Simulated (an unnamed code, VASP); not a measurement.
# HfO2 in two plane-wave programs, part 2 of 3

Wanted: the spread between two codes on one cell, functional and k mesh. The cell is taken from a series of runs on this material, whose earlier steps may have relaxed, scaled, displaced or heated it; both programs get it as it stands.

VASP 6.6.1 and the unnamed code.

So far: The structure; the unnamed code: zone-centre phonons, PBE, pair 1.

### Step 3. VASP: zone-centre phonons, PBE, pair 1

Level of this step: PBE; plane waves and PAW (Hf_pv, O) (VASP).

The same cell, functional and mesh now go to VASP, with its own data sets.

Lines of VASP's logs that name or quote its potential files are left out.

Contents of INCAR:

```
SYSTEM = HfO2
PREC = Accurate
ENCUT = 600
EDIFF = 1E-08
NELM = 120
ISMEAR = 0
SIGMA = 0.01
LREAL = .FALSE.
ALGO = Normal
GGA = PE
NBANDS = 17
LASPH = .TRUE.
LORBIT = 11
LWAVE = .FALSE.
LCHARG = .FALSE.
ISIF = 2
IBRION = 8
GGA_COMPAT = .FALSE.
EFERMI = MIDGAP
NELMDL = -8
KPAR = 2
```

Contents of POSCAR:

```
HfO2
1.0
    3.2523832784      0.0000000000      0.0000000000
   -1.6261916392      2.7603136111      0.0000000000
    0.0000000000      0.0000000000     28.3080000000
Hf O
1 2
Direct
    0.0000000000      0.0000000000      0.3532570298
    0.3344793864      0.6689587728      0.3880683820
    0.6655206136      0.3310412272      0.3184456776
```

Contents of KPOINTS:

```
Automatic mesh
0
Gamma
9 9 1
0 0 0
```

The projector-augmented-wave data sets are Hf_pv and O (PBE family, release 64).

Run with:

```bash
> mpirun -np 2 vasp_std
```

Numbers of over 12 decimals in the logs are rounded to 6 here.

The program printed:

```text
[banner, memory and clock lines left out]
running    2 mpi-ranks, on    1 nodes
 distrk:  each k-point on    1 cores,    2 groups
 distr:  one band on    1 cores,    1 groups

 POSCAR found type information on POSCAR HfO
 POSCAR found :  2 types and       3 ions
 LDA part: xc-table for (Slater+PW92), standard interpolation
 POSCAR, INCAR and KPOINTS ok, starting setup
 FFT: planning ... GRIDC
 FFT: planning ... GRID_SOFT
 FFT: planning ... GRID
 WAVECAR not read
 entering main loop
       N       E                     dE             d eps       ncg     rms          rms(c)
DAV:   1     0.154624879978E+03    0.15462E+03   -0.10797E+04  1050   0.107E+03
DAV:   2    -0.131941329586E+02   -0.16782E+03   -0.16152E+03  1193   0.222E+02
DAV:   3    -0.349090711269E+02   -0.21715E+02   -0.21654E+02   988   0.851E+01
DAV:   4    -0.352905149805E+02   -0.38144E+00   -0.38045E+00  1290   0.126E+01
DAV:   5    -0.352951874752E+02   -0.46725E-02   -0.46701E-02  1122   0.130E+00
DAV:   6    -0.352953116055E+02   -0.12413E-03   -0.12411E-03  1225   0.208E-01
DAV:   7    -0.352953158451E+02   -0.42395E-05   -0.42394E-05  1180   0.364E-02
DAV:   8    -0.352953160074E+02   -0.16232E-06   -0.16227E-06  1244   0.716E-03    0.565E+01
DAV:   9    -0.300394540500E+02    0.52559E+01   -0.29706E+01   964   0.348E+01    0.483E+01
DAV:  10    -0.298992311296E+02    0.14022E+00   -0.21720E+00  1016   0.113E+01    0.201E+01
DAV:  11    -0.298356900363E+02    0.63541E-01   -0.40240E-01  1259   0.403E+00    0.254E+00
DAV:  12    -0.298288614142E+02    0.68286E-02   -0.24373E-02  1166   0.132E+00    0.219E+00
DAV:  13    -0.298277078725E+02    0.11535E-02   -0.37098E-03  1283   0.423E-01    0.524E-01
DAV:  14    -0.298278763318E+02   -0.16846E-03   -0.52398E-04  1012   0.168E-01    0.316E-01
[...]
DAV:  23    -0.298287617559E+02   -0.13555E-04   -0.38205E-07  1051   0.203E-03    0.463E-04
DAV:  24    -0.298287648739E+02   -0.31180E-05   -0.76665E-08  1153   0.908E-04    0.350E-04
DAV:  25    -0.298287662274E+02   -0.13535E-05   -0.36325E-09   989   0.263E-04    0.351E-04
DAV:  26    -0.298287667470E+02   -0.51957E-06   -0.26846E-09   852   0.188E-04    0.534E-05
DAV:  27    -0.298287669602E+02   -0.21317E-06   -0.13290E-09   808   0.127E-04    0.576E-05
DAV:  28    -0.298287669795E+02   -0.19301E-07    0.77024E-11   919   0.468E-05    0.149E-05
DAV:  29    -0.298287669912E+02   -0.11733E-07    0.11602E-10   728   0.381E-05    0.720E-06
DAV:  30    -0.298287669956E+02   -0.43660E-08    0.17508E-10   870   0.181E-05
   1 F= -.29828767E+02 E0= -.29828767E+02  d E =0.000000E+00
 Linear response reoptimize wavefunctions to high precision
DAV:   1    -0.298287669962E+02   -0.63483E-09    0.18314E-10   847   0.108E-05
DAV:   2    -0.298287669962E+02   -0.16371E-10    0.18510E-10   874   0.212E-06
 Linear response DOF=           6
 Linear response progress:
  Degree of freedom:   1/  6
       N       E                     dE             d eps       ncg     rms          rms(c)
RMM:   1    -0.223212277344E+00   -0.22321E+00    0.25918E+00  1048   0.100E+01
RMM:   2    -0.217462155072E+00    0.57501E-02   -0.30152E-02  1344   0.117E+00    0.925E-01
RMM:   3    -0.216623666540E+00    0.83849E-03   -0.10538E-03  1524   0.181E-01    0.514E-01
RMM:   4    -0.215853756737E+00    0.76991E-03   -0.18973E-04  1693   0.913E-02    0.201E-01
RMM:   5    -0.215487672803E+00    0.36608E-03   -0.23139E-05  1707   0.377E-02    0.163E-02
RMM:   6    -0.215504568346E+00   -0.16896E-04   -0.42007E-06  1757   0.123E-02    0.201E-02
RMM:   7    -0.215504938544E+00   -0.37020E-06   -0.61628E-07  1880   0.402E-03    0.145E-02
RMM:   8    -0.215493866697E+00    0.11072E-04   -0.43223E-06  1744   0.224E-03    0.105E-03
RMM:   9    -0.215492762384E+00    0.11043E-05   -0.52496E-06  1935   0.741E-04    0.247E-04
RMM:  10    -0.215492888361E+00   -0.12598E-06   -0.35411E-06  1846   0.352E-04    0.119E-04
RMM:  11    -0.215493005327E+00   -0.11697E-06   -0.23643E-06  1920   0.257E-04    0.827E-05
RMM:  12    -0.215493028774E+00   -0.23446E-07   -0.15154E-06  1909   0.217E-04    0.181E-05
RMM:  13    -0.215493041695E+00   -0.12921E-07   -0.88005E-07  1813   0.204E-04    0.193E-05
RMM:  14    -0.215493046715E+00   -0.50202E-08   -0.45282E-07  1709   0.197E-04    0.151E-05
[...]
Linear response progress:
  Degree of freedom:   3/  6
       N       E                     dE             d eps       ncg     rms          rms(c)
RMM:   1    -0.312939185878E+00   -0.31294E+00    0.21579E+00  1093   0.969E+00
RMM:   2    -0.307129039831E+00    0.58101E-02   -0.36178E-02  1381   0.133E+00    0.404E-01
RMM:   3    -0.305180885235E+00    0.19482E-02   -0.20506E-03  1561   0.237E-01    0.236E-01
RMM:   4    -0.304110096071E+00    0.10708E-02   -0.79809E-04  1701   0.165E-01    0.151E-01
RMM:   5    -0.303563697850E+00    0.54640E-03   -0.64886E-04  1779   0.119E-01    0.404E-02
RMM:   6    -0.303580365669E+00   -0.16668E-04   -0.56749E-05  1693   0.384E-02    0.233E-02
RMM:   7    -0.303612758528E+00   -0.32393E-04   -0.45518E-06  1820   0.129E-02    0.169E-02
RMM:   8    -0.303641667930E+00   -0.28909E-04   -0.92969E-06  1665   0.121E-02    0.467E-03
RMM:   9    -0.303631844291E+00    0.98236E-05   -0.83744E-06  1720   0.946E-03    0.425E-03
RMM:  10    -0.303637251251E+00   -0.54070E-05   -0.33768E-06  1684   0.753E-03    0.379E-03
[...]
RMM:  37    -0.303642344256E+00   -0.44311E-09   -0.10914E-06  1649   0.235E-04    0.239E-07
RMM:  38    -0.303642343777E+00    0.47963E-09   -0.11364E-06  1650   0.235E-04    0.183E-07
RMM:  39    -0.303642344252E+00   -0.47553E-09   -0.10894E-06  1657   0.235E-04    0.244E-07
RMM:  40    -0.303642343756E+00    0.49643E-09   -0.11361E-06  1661   0.235E-04    0.195E-07
RMM:  41    -0.303642344121E+00   -0.36470E-09   -0.10945E-06  1668   0.235E-04    0.244E-07
RMM:  42    -0.303642343822E+00    0.29866E-09   -0.11347E-06  1677   0.235E-04    0.198E-07
RMM:  43    -0.303642344251E+00   -0.42900E-09   -0.10906E-06  1677   0.235E-04    0.265E-07
RMM:  44    -0.303642343755E+00    0.49568E-09   -0.11357E-06  1676   0.235E-04    0.228E-07
 first order change of Fermi-energy  -0.23203E-03
 force on displaced ion       1 direction 3 :  -0.000  -1.028 -27.842
 Linear response progress:
  Degree of freedom:   4/  6
       N       E                     dE             d eps       ncg     rms          rms(c)
RMM:   1    -0.366315723460E+00   -0.36632E+00    0.30806E-01  3225   0.390E+00
RMM:   2    -0.360347245077E+00    0.59685E-02   -0.10869E-02  2367   0.685E-01    0.854E-01
RMM:   3    -0.361712790612E+00   -0.13655E-02   -0.97119E-04  2275   0.196E-01    0.507E-01
RMM:   4    -0.364106842808E+00   -0.23941E-02   -0.83302E-04  2244   0.197E-01    0.390E-02
RMM:   5    -0.363848221380E+00    0.25862E-03   -0.50035E-05  2400   0.391E-02    0.315E-02
RMM:   6    -0.363752509983E+00    0.95711E-04   -0.38231E-06  2512   0.126E-02    0.248E-02
RMM:   7    -0.363736256762E+00    0.16253E-04   -0.44380E-07  2375   0.457E-03    0.102E-02
RMM:   8    -0.363723086133E+00    0.13171E-04   -0.12788E-07  2478   0.212E-03    0.195E-03
RMM:   9    -0.363728332921E+00   -0.52468E-05   -0.54019E-08  2673   0.842E-04    0.992E-04
RMM:  10    -0.363728749853E+00   -0.41693E-06   -0.41756E-08  2618   0.407E-04    0.368E-04
RMM:  11    -0.363728231827E+00    0.51803E-06    0.85058E-08  2725   0.211E-04    0.449E-05
RMM:  12    -0.363728351567E+00   -0.11974E-06    0.15130E-07  2754   0.182E-04    0.939E-06
RMM:  13    -0.363728334629E+00    0.16938E-07    0.72326E-09  2704   0.164E-04    0.470E-06
RMM:  14    -0.363728333199E+00    0.14304E-08    0.24688E-09  2669   0.161E-04    0.206E-06
 first order change of Fermi-energy  -0.33440E-04
 force on displaced ion       2 direction 1 :  -9.055   0.016  -0.003
 Linear response progress:
  Degree of freedom:   5/  6
       N       E                     dE             d eps       ncg     rms          rms(c)
RMM:   1    -0.365963193376E+00   -0.36596E+00    0.30752E-01  1962   0.391E+00
RMM:   2    -0.360173396554E+00    0.57898E-02   -0.10976E-02  1439   0.681E-01    0.880E-01
RMM:   3    -0.361565073904E+00   -0.13917E-02   -0.97793E-04  1389   0.194E-01    0.521E-01
RMM:   4    -0.363962528062E+00   -0.23975E-02   -0.79823E-04  1361   0.194E-01    0.389E-02
RMM:   5    -0.363723455838E+00    0.23907E-03   -0.49572E-05  1478   0.384E-02    0.316E-02
RMM:   6    -0.363625595061E+00    0.97861E-04   -0.38309E-06  1520   0.127E-02    0.243E-02
RMM:   7    -0.363611996455E+00    0.13599E-04   -0.47935E-07  1473   0.451E-03    0.105E-02
RMM:   8    -0.363597913842E+00    0.14083E-04   -0.19403E-07  1519   0.226E-03    0.163E-03
RMM:   9    -0.363603300420E+00   -0.53866E-05   -0.12407E-07  1631   0.858E-04    0.110E-03
RMM:  10    -0.363604159502E+00   -0.85908E-06   -0.11070E-07  1631   0.408E-04    0.115E-04
RMM:  11    -0.363603521725E+00    0.63778E-06   -0.12197E-07  1648   0.273E-04    0.746E-05
RMM:  12    -0.363603608674E+00   -0.86949E-07   -0.15922E-07  1639   0.236E-04    0.378E-05
RMM:  13    -0.363603609028E+00   -0.35471E-09   -0.19934E-07  1631   0.215E-04    0.106E-05
RMM:  14    -0.363603614908E+00   -0.58793E-08   -0.13819E-07  1611   0.217E-04    0.358E-06
RMM:  15    -0.363603597334E+00    0.17573E-07   -0.16339E-07  1688   0.219E-04    0.868E-06
RMM:  16    -0.363603606687E+00   -0.93528E-08   -0.11084E-07  1650   0.212E-04    0.141E-06
RMM:  17    -0.363603603821E+00    0.28659E-08   -0.59554E-08  1624   0.206E-04    0.958E-07
 first order change of Fermi-energy   0.45924E+00
 force on displaced ion       2 direction 2 :   0.000  -9.763  -0.384
 Linear response progress:
  Degree of freedom:   6/  6
       N       E                     dE             d eps       ncg     rms          rms(c)
RMM:   1    -0.400211624976E+00   -0.40021E+00    0.28981E-01  1961   0.377E+00
RMM:   2    -0.394866502806E+00    0.53451E-02   -0.87553E-03  1394   0.611E-01    0.721E-01
RMM:   3    -0.395518185745E+00   -0.65168E-03   -0.14719E-03  1487   0.217E-01    0.456E-01
RMM:   4    -0.397135242161E+00   -0.16171E-02   -0.13720E-03  1407   0.221E-01    0.532E-02
RMM:   5    -0.396656264675E+00    0.47898E-03   -0.11287E-04  1470   0.553E-02    0.281E-02
RMM:   6    -0.396306280788E+00    0.34998E-03   -0.13752E-05  1455   0.260E-02    0.128E-02
RMM:   7    -0.396286582624E+00    0.19698E-04   -0.23289E-06  1543   0.717E-03    0.719E-03
RMM:   8    -0.396244867722E+00    0.41715E-04   -0.35443E-06  1482   0.699E-03    0.251E-03
RMM:   9    -0.396229119902E+00    0.15748E-04   -0.42162E-07  1511   0.219E-03    0.176E-03
RMM:  10    -0.396210639075E+00    0.18481E-04   -0.23443E-06  1568   0.461E-03    0.713E-04
RMM:  11    -0.396192363116E+00    0.18276E-04   -0.71051E-07  1593   0.231E-03    0.399E-04
RMM:  12    -0.396184821265E+00    0.75419E-05   -0.52321E-07  1693   0.168E-03    0.164E-04
RMM:  13    -0.396181861504E+00    0.29598E-05   -0.37818E-08  1681   0.824E-04    0.110E-04
RMM:  14    -0.396181729567E+00    0.13194E-06   -0.35967E-07  1696   0.812E-04    0.822E-05
RMM:  15    -0.396180416781E+00    0.13128E-05    0.13777E-07  1675   0.404E-04    0.761E-05
RMM:  16    -0.396180144904E+00    0.27188E-06   -0.38856E-08  1663   0.355E-04    0.404E-05
RMM:  17    -0.396180052504E+00    0.92400E-07   -0.43332E-08  1666   0.218E-04    0.325E-05
RMM:  18    -0.396179954874E+00    0.97630E-07   -0.23535E-07  1664   0.259E-04    0.710E-06
RMM:  19    -0.396179884306E+00    0.70568E-07   -0.17212E-07  1638   0.216E-04    0.459E-06
RMM:  20    -0.396179868824E+00    0.15482E-07   -0.10176E-07  1627   0.209E-04    0.270E-06
RMM:  21    -0.396179860368E+00    0.84556E-08   -0.84527E-08  1604   0.190E-04    0.204E-06
 first order change of Fermi-energy  -0.30933E+01
 force on displaced ion       2 direction 3 :   0.000  -0.362 -15.702
 Linear response finished
```

Parts of OUTCAR (step 3):

```text
ion  position               nearest neighbor table
   1  0.000  0.000  0.353-   3 2.09   2 2.09   3 2.11   3 2.11   2 2.11   2 2.11
   2  0.334  0.669  0.388-   1 2.09   1 2.11   1 2.11
   3  0.666  0.331  0.318-   1 2.09   1 2.11   1 2.11

  LATTYP: Found a base centered orthorhombic cell.
 ALAT       =     3.2523832784
 B/A-ratio  =     1.6974097914
 C/A-ratio  =     8.7037712277

 Subroutine GETGRP returns: Found  4 space group operations
 (whereof  2 operations were pure point group operations)

The static configuration has the point symmetry C_1h.
 The point group associated with its full space group is C_2h.

 Found     25 irreducible k-points:

   k-points           NKPTS =     25   k-points in BZ     NKDIM =     25   number of bands    NBANDS=     17

   dimension x,y,z NGX =    28 NGY =   28 NGZ =  240
   dimension x,y,z NGXF=    56 NGYF=   56 NGZF=  480

   ENCUT  =  600.0 eV  44.10 Ry    6.64 a.u.   6.50  6.40 56.54*2*pi/ulx,y,z

   NELECT =      22.0000    total number of electrons

 k-points in reciprocal lattice and weights: Automatic mesh
   0.00000000  0.00000000  0.00000000       0.012
   0.11111111  0.00000000  0.00000000       0.049
   0.22222222  0.00000000  0.00000000       0.049
   0.33333333  0.00000000  0.00000000       0.049
   0.44444444  0.00000000  0.00000000       0.049
   0.00000000  0.11111111  0.00000000       0.025
   0.11111111  0.11111111  0.00000000       0.049
   0.22222222  0.11111111  0.00000000       0.049
   0.33333333  0.11111111  0.00000000       0.049
[...]
0.00000000  0.44444444  0.00000000       0.025
   0.11111111  0.44444444  0.00000000       0.025

 average (electrostatic) potential at core
       1 -47.0831       2 -79.6147       3 -79.6147

  Total       -0.4011483      1.0750677     -0.5112681      0.0000000     -0.0132590      0.0000000
  in kB       -2.5289848      6.7776175     -3.2232200      0.0000000     -0.0835894      0.0000000
  external PRESSURE =       0.3418042 kB  Pullay stress =       0.0000000 kB

  energy-cutoff  :      600.00
  volume of cell :      254.14
      direct lattice vectors                 reciprocal lattice vectors
     3.252383278  0.000000000  0.000000000     0.307466837  0.181138838  0.000000000
    -1.626191639  2.760313611  0.000000000     0.000000000  0.362277676  0.000000000
     0.000000000  0.000000000 28.308000000     0.000000000  0.000000000  0.035325703

 POSITION                                       TOTAL-FORCE (eV/Angst)
 -----------------------------------------------------------------------------------
      0.00000      0.00000     10.00000         0.000000      0.000000      0.000000
     -0.00000      1.84654     10.98544        -0.000000     -0.006619     -0.215969
      1.62619      0.91378      9.01456         0.000000      0.006619      0.215969
 -----------------------------------------------------------------------------------
    total drift:                                0.000000      0.000000     -0.000013

 Eigenvectors and eigenvalues of the dynamical matrix
 ----------------------------------------------------

   1 f  =   16.359957 THz   102.792642 2PiTHz  545.709428 cm-1    67.659316 meV
             X         Y         Z           dx          dy          dz
      0.000000  0.000000 10.000000     0.000000    0.000000    0.000000
     -0.000000  1.846536 10.985440     0.000000   -0.082561   -0.702270
      1.626192  0.913778  9.014560    -0.000000    0.082561    0.702270

   2 f  =   15.844721 THz    99.555317 2PiTHz  528.522995 cm-1    65.528470 meV
             X         Y         Z           dx          dy          dz
      0.000000  0.000000 10.000000     0.000000    0.019920    0.389539
     -0.000000  1.846536 10.985440     0.000000   -0.033650   -0.650230
      1.626192  0.913778  9.014560    -0.000000   -0.033650   -0.650230

   3 f  =   15.412096 THz    96.837055 2PiTHz  514.092183 cm-1    63.739278 meV
             X         Y         Z           dx          dy          dz
      0.000000  0.000000 10.000000     0.000000    0.000000   -0.000000
     -0.000000  1.846536 10.985440    -0.000000    0.702270   -0.082561
      1.626192  0.913778  9.014560     0.000000   -0.702270    0.082561

   4 f  =   14.998977 THz    94.241352 2PiTHz  500.312022 cm-1    62.030757 meV
             X         Y         Z           dx          dy          dz
      0.000000  0.000000 10.000000     0.000000    0.000000    0.000000
     -0.000000  1.846536 10.985440    -0.707107   -0.000000   -0.000000
      1.626192  0.913778  9.014560     0.707107    0.000000   -0.000000

   5 f  =    8.403326 THz    52.799657 2PiTHz  280.304797 cm-1    34.753350 meV
             X         Y         Z           dx          dy          dz
      0.000000  0.000000 10.000000    -0.000000    0.388638   -0.019824
     -0.000000  1.846536 10.985440     0.000000   -0.650499    0.033679
      1.626192  0.913778  9.014560     0.000000   -0.650499    0.033679

   6 f  =    7.806955 THz    49.052545 2PiTHz  260.411987 cm-1    32.286957 meV
             X         Y         Z           dx          dy          dz
      0.000000  0.000000 10.000000     0.390274    0.000000    0.000000
     -0.000000  1.846536 10.985440    -0.651032   -0.000000   -0.000000
      1.626192  0.913778  9.014560    -0.651032   -0.000000    0.000000

   7 f/i=    0.001078 THz     0.006775 2PiTHz    0.035970 cm-1     0.004460 meV
             X         Y         Z           dx          dy          dz
      0.000000  0.000000 10.000000    -0.000000    0.395897    0.831395
     -0.000000  1.846536 10.985440    -0.000000    0.118486    0.248968
      1.626192  0.913778  9.014560    -0.000000    0.118486    0.248968

   8 f/i=    0.003128 THz     0.019655 2PiTHz    0.104344 cm-1     0.012937 meV
             X         Y         Z           dx          dy          dz
      0.000000  0.000000 10.000000     0.920699    0.000000    0.000000
     -0.000000  1.846536 10.985440     0.275966    0.000000    0.000000
      1.626192  0.913778  9.014560     0.275966    0.000000    0.000000

   9 f/i=    0.008403 THz     0.052795 2PiTHz    0.280279 cm-1     0.034750 meV
             X         Y         Z           dx          dy          dz
      0.000000  0.000000 10.000000     0.000000    0.831762   -0.395789
     -0.000000  1.846536 10.985440     0.000000    0.248354   -0.118666
      1.626192  0.913778  9.014560     0.000000    0.248354   -0.118666

 ELASTIC MODULI CONTR FROM IONIC RELAXATION (kBar)
 Direction    XX          YY          ZZ          XY          YZ          ZX
 --------------------------------------------------------------------------------
 XX        -127.0304   -100.9677   -158.1605     -0.0000     45.0917      0.0000
 YY        -100.9677   -147.2498   -164.6595      0.0000    -66.5778     -0.0000
 ZZ        -158.1605   -164.6595   -219.5619      0.0000     -3.3982     -0.0000
 XY          -0.0000      0.0000      0.0000     -9.8721      0.0000     43.5050
 YZ          45.0917    -66.5778     -3.3982      0.0000   -172.5709     -0.0000
 ZX           0.0000     -0.0000     -0.0000     43.5050     -0.0000   -191.7201
 --------------------------------------------------------------------------------
```

### Step 4. Comparison

Known differences besides the potentials themselves: fixed occupations in the unnamed code, narrow Gaussian smearing in VASP; the unnamed code cuts the interaction across the vacuum, VASP repeats the sheet without a dipole correction; the data sets hold 38 valence electrons in the unnamed code (on its PAW soft_1 files) and 22 in VASP; the cutoff is 420 eV in the unnamed code and 600 eV in VASP. Total energies have different zeros and are not compared.

Compared:

```tsv
quantity	unnamed code	VASP	difference
optical mode 1 (cm⁻¹)	262.6	260.4	+0.84 %
optical mode 2 (cm⁻¹)	281.4	280.3	+0.40 %
optical mode 3 (cm⁻¹)	504.3	500.3	+0.80 %
optical mode 4 (cm⁻¹)	517.2	514.1	+0.60 %
optical mode 5 (cm⁻¹)	533.7	528.5	+0.97 %
optical mode 6 (cm⁻¹)	547.5	545.7	+0.33 %
```

Modes are paired by rising frequency, not by their patterns, so a pair may set unlike modes beside each other; they are those without the splitting of longitudinal modes. Where the cell holds vacuum, a pressure given here is an average over it and none of the material.

(Continued in part 3 of 3.)

[Lines on the potential files, build, host, timing and source positions are cut from VASP's logs without a mark.]

[Logs are printed without paths, hosts, clocks, repeated set-up lines and the standing remarks that a program may print on its own settings, such as how far it seeks lower states.]

[Hosts, paths, dates, database ids (printed as entryN), source tags and the programs' standing remarks are cut or masked in the printed files.]

[VASP runs that did not converge can be left out without a line of their own.]
